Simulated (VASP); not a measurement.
```
CELL_PARAMETERS angstrom
      2.26649    -3.92567     0.00000
      2.26649     3.92567     0.00000
      0.00000     0.00000     5.94544
ATOMIC_POSITIONS crystal
  Te 0.00000 0.26716 0.66667
  Te 0.73284 0.73284 0.00000
  Te 0.26716 0.00000 0.33333
```

All values below come from PBE GGA, VASP's PBE PAW potentials (set 64) (plane waves; VASP). Settings: 480 eV cut-off, 6×6×4 Γ-centred mesh, Gaussian smearing of 0.050 eV, potentials Te.

Unless said otherwise, spin-orbit coupling is left out, though it shifts the bands of the heavy elements here.

Each row applies one change to this cell, which was relaxed at other settings and keeps the small stress of the first row; at a fixed cut-off the stress holds a Pulay part, so it need not integrate to ΔE exactly. Stress is in GPa, positive when the cell is compressed; gaps are those on the k-mesh, and 0.00 means metallic.

```json
[
 {"change": "none", "ΔE (meV/atom)": "0.0", "σxx": "0.00", "σyy": "0.00", "σzz": "0.01", "largest shear component, with its sign (GPa)": "0.00", "largest force (eV/Å)": "0.007", "gap (eV)": "0.24"},
 {"change": "atom 1 (Te) moved by 0.150 Å along z", "ΔE (meV/atom)": "[?]", "σxx": "[?]", "σyy": "[?]", "σzz": "[?]", "largest shear component, with its sign (GPa)": "[?]", "largest force (eV/Å)": "[?]", "gap (eV)": "[?]"},
 {"change": "atom 1 (Te) moved by 0.100 Å along z", "ΔE (meV/atom)": "8.3", "σxx": "0.46", "σyy": "-0.21", "σzz": "0.17", "largest shear component, with its sign (GPa)": "-0.81", "largest force (eV/Å)": "0.508", "gap (eV)": "0.16"},
 {"change": "isotropic strain of +3.0 %", "ΔE (meV/atom)": "35.4", "σxx": "-2.73", "σyy": "-2.73", "σzz": "-4.10", "largest shear component, with its sign (GPa)": "0.00", "largest force (eV/Å)": "0.402", "gap (eV)": "0.24"},
 {"change": "biaxial strain of +0.5 % in the xz plane with the ions relaxed", "ΔE (meV/atom)": "0.4", "σxx": "-0.26", "σyy": "-0.15", "σzz": "-0.42", "largest shear component, with its sign (GPa)": "0.04", "largest force (eV/Å)": "0.007", "gap (eV)": "0.22"},
 {"change": "atom 2 (Te) moved by 0.200 Å along y", "ΔE (meV/atom)": "15.0", "σxx": "0.13", "σyy": "0.06", "σzz": "0.41", "largest shear component, with its sign (GPa)": "-0.91", "largest force (eV/Å)": "0.469", "gap (eV)": "0.13"},
 {"change": "biaxial strain of +3.0 % in the xy plane", "ΔE (meV/atom)": "[?]", "σxx": "[?]", "σyy": "[?]", "σzz": "[?]", "largest shear component, with its sign (GPa)": "[?]", "largest force (eV/Å)": "[?]", "gap (eV)": "[?]"},
 {"change": "shear strain γ_xz = +0.5 % with the ions relaxed", "ΔE (meV/atom)": "0.1", "σxx": "-0.02", "σyy": "-0.02", "σzz": "-0.01", "largest shear component, with its sign (GPa)": "-0.14", "largest force (eV/Å)": "0.005", "gap (eV)": "0.23"},
 {"change": "uniaxial strain of -2.0 % along x", "ΔE (meV/atom)": "2.5", "σxx": "1.14", "σyy": "0.38", "σzz": "0.91", "largest shear component, with its sign (GPa)": "-0.45", "largest force (eV/Å)": "0.155", "gap (eV)": "0.18"}
]
```

### Question
Fill in the missing entries.

### Answer

- atom 1 (Te) moved by 0.150 Å along z, ΔE (meV/atom): 18.7
- atom 1 (Te) moved by 0.150 Å along z, σxx: 0.78
- atom 1 (Te) moved by 0.150 Å along z, σyy: -0.23
- atom 1 (Te) moved by 0.150 Å along z, σzz: 0.37
- atom 1 (Te) moved by 0.150 Å along z, largest shear component, with its sign (GPa): -1.20
- atom 1 (Te) moved by 0.150 Å along z, largest force (eV/Å): 0.762
- atom 1 (Te) moved by 0.150 Å along z, gap (eV): 0.11
- biaxial strain of +3.0 % in the xy plane, ΔE (meV/atom): 13.5
- biaxial strain of +3.0 % in the xy plane, σxx: -1.92
- biaxial strain of +3.0 % in the xy plane, σyy: -1.92
- biaxial strain of +3.0 % in the xy plane, σzz: -2.11
- biaxial strain of +3.0 % in the xy plane, largest shear component, with its sign (GPa): 0.00
- biaxial strain of +3.0 % in the xy plane, largest force (eV/Å): 0.277
- biaxial strain of +3.0 % in the xy plane, gap (eV): 0.37

Failed runs are left out, and for metals the shear rows, which the mesh's noise covers.

The compound is Te in the trig structure.
